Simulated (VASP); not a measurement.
Data:

```yaml
crystal:
  lattice:
    - [0.00000, 3.11732, 3.11732]
    - [3.11732, 0.00000, 3.11732]
    - [3.11732, 3.11732, 0.00000]
  atoms:
    - { symbol: Sn, position: [0.00000, 0.00000, 0.00000] }
    - { symbol: Te, position: [0.50000, 0.50000, 0.50000] }
```

Level of theory: LDA (Ceperley-Alder, Perdew-Zunger), VASP's LDA PAW potentials (set 64) (plane waves; VASP 6.6.1). Settings: 400 eV cut-off, 7×7×7 Γ-centred mesh, Gaussian smearing of 0.010 eV, potentials Sn_d Te.

The dielectric response may not be converged in the k-mesh: this mesh misses the L point, where the gap of SnTe is smallest.

Question: The job: SnTe (rock salt), 2 atoms, LDA, DFPT for ε and Born charges (no phonon modes), 400 eV, 7×7×7 Γ-centred mesh. Roughly how much core time does it take on a busy server core?

Answer: About 2 core-minutes (one run on a shared machine, a rough figure). It had 20 irreducible k-points, 14 bands, up to 1117 plane waves and 147 electronic steps.

The compound is SnTe in the rock salt structure, which distorts at low temperature. It was relaxed first.
